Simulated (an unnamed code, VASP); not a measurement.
Two plane-wave programs on ZrMo2C2

Contents of INCAR:

```
PREC = Accurate ; ENCUT = 520
EDIFF = 1E-6 ; ISMEAR = 0
SIGMA = 0.1 ; LREAL = F
LASPH = T ; NELM = 100
ALGO = Normal ; ISIF = 2
LWAVE = F ; LCHARG = F
GGA = PE ; NBANDS = 32
```

Contents of KPOINTS:

```
regular mesh
0
Gamma
  6 6 4
```

Contents of POSCAR:

```
ZrMo2C2
1.0
    4.3473563700      0.0000000000      0.0000000000
   -2.1736781800      3.7649210500      0.0000000000
    0.0000000000      0.0000000000      5.7040953000
Zr Mo C
1 2 2
Direct
    0.0000000000      0.0000000000      0.0000000000
    0.3333333300      0.6666666700      0.5000000000
    0.6666666700      0.3333333300      0.5000000000
    0.0000000000      0.0000000000      0.7141255000
    0.0000000000      0.0000000000      0.2858745000
```

Input for the unnamed code:

```yaml
crystal:
  lattice:
    - [4.34735637, 0.0, 0.0]
    - [-2.17367818, 3.76492105, 0.0]
    - [0.0, 0.0, 5.7040953]
  atoms:
    - { symbol: Zr, position: [0.0, 0.0, 0.0] }
    - { symbol: Mo, position: [0.33333333, 0.66666667, 0.5] }
    - { symbol: Mo, position: [0.66666667, 0.33333333, 0.5] }
    - { symbol: C, position: [0.0, 0.0, 0.7141255] }
    - { symbol: C, position: [0.0, 0.0, 0.2858745] }
basis:
  ecutwfc: 420
kpoints:
  mp_grid: { grid: [6, 6, 4] }
hamiltonian:
  xc: pbe
scf:
  occupations: { method: gaussian, width: 0.1 }
  lower_state_search: "off"
output:
  forces: true
  stress: true
  eigenvalues: true
```

Alike in both runs: task single point; functional PBE; k mesh 6 × 6 × 4; occupations gaussian, width 0.1 eV; no spin polarisation.

|  | VASP | unnamed code |
| --- | --- | --- |
| version | VASP 6.6.1 | unnamed code |
| potentials or method | VASP PAW PBE potentials, release 64 (Zr_sv, Mo_sv, C) | scalar-relativistic, plane waves, PAW |
| plane-wave cutoff (eV) | 520 | 420 |
| valence electrons in the cell | 48 | 48 |

|  | VASP | unnamed code | unnamed code less VASP |
| --- | --- | --- | --- |
| gap on the k mesh at the Fermi level (eV) | none | none | - |
| pressure (GPa) | 6.5 | 6.2 | -0.28 |
| largest component of the traceless stress (GPa) | 46.64 | 46.47 | -0.173 |
| rms of the force components (eV/Å) | 4.854 | 4.820 | -0.0341 |

Atom by atom the forces differ by 0.034 eV/Å (rms over components). A gap of «none» marks a metal or a gap that the smearing closes.

Caveats: forces of over 1 eV/Å show positions far from the minimum, so gaps and moduli don't describe the material at rest.

Time and hardware:

- unnamed code: 5.3 s of wall time on 1 thread of an Intel Xeon at 2.7 GHz, started by `dft run input.yaml --threads 1 --pin off --max-ram 2560MiB --backend cpu --events-out ev --progress --plain --runs-dir out`.

Each time is that of a single run on a host shared with other jobs, which can slow it. A run may also have computed things that aren't shown. The unnamed code was a development build.
